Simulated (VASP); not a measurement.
Consider the following.

```
CELL_PARAMETERS angstrom
      0.00000     2.93402     2.93402
      2.93402     0.00000     2.93402
      2.93402     2.93402     0.00000
ATOMIC_POSITIONS crystal
  K  0.00000 0.00000 0.00000
  F  0.25000 0.25000 0.25000
```

Level of theory: r2SCAN meta-GGA, VASP's PBE PAW potentials (set 64) (plane waves; VASP). Numerical set-up: 520 eV cut-off, 9×9×9 Γ-centred mesh, tetrahedra with Blöchl corrections, potentials K_sv F.

The job: KF (relaxed from the zinc blende structure, space group F-43m), 2 atoms, r2SCAN, static run with bands along six high-symmetry lines (10 points each) computed after it, 520 eV, 9×9×9 Γ-centred mesh. Roughly how much core time does it take on a busy server core?

About 3 core-minutes (one run on a shared machine, a rough figure). It had 35 irreducible k-points, 12 bands, up to 1372 plane waves and 27 electronic steps.

The structure was generated: KF was put into the zinc blende type (F-43m), which need not be its known phase. It was relaxed first, which changed the volume by -7 %.
